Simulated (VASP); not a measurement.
Input:

```xyz
2
Lattice="3.5181 0.0000 0.0000 -1.7590 3.0467 0.0000 0.0000 0.0000 5.4461" Properties=species:S:1:pos:R:3 pbc="T T T"
Lu     0.0022     2.0279     1.3700
Lu     1.7569     1.0188     4.0760
```

Level of theory: PBE GGA, VASP's PBE PAW potentials (set 64) (plane waves; VASP 6.6.1). Run with 300 eV cut-off, 7×7×4 Γ-centred mesh, Fermi-Dirac smearing of 0.10 eV, potentials Lu_3.

Problem. Estimate the energy per atom (σ→0), largest force, band gap (on the k-mesh) with the smallest direct gap where there is one.

Solution. 
```json
{
 "band gap (on the k-mesh)": "none (metal, semimetal or under 0.01 eV)",
 "energy per atom (σ→0)": "-4.458 eV/atom",
 "largest_force": "0.081 eV/Å"
}
```

The absolute energy has meaning only against runs of the same code, potentials and settings.

The structure comes from a computed database's Lu entry; how it stands against other phases isn't given here. The cell was not relaxed at this level, atoms are displaced from their ideal sites.
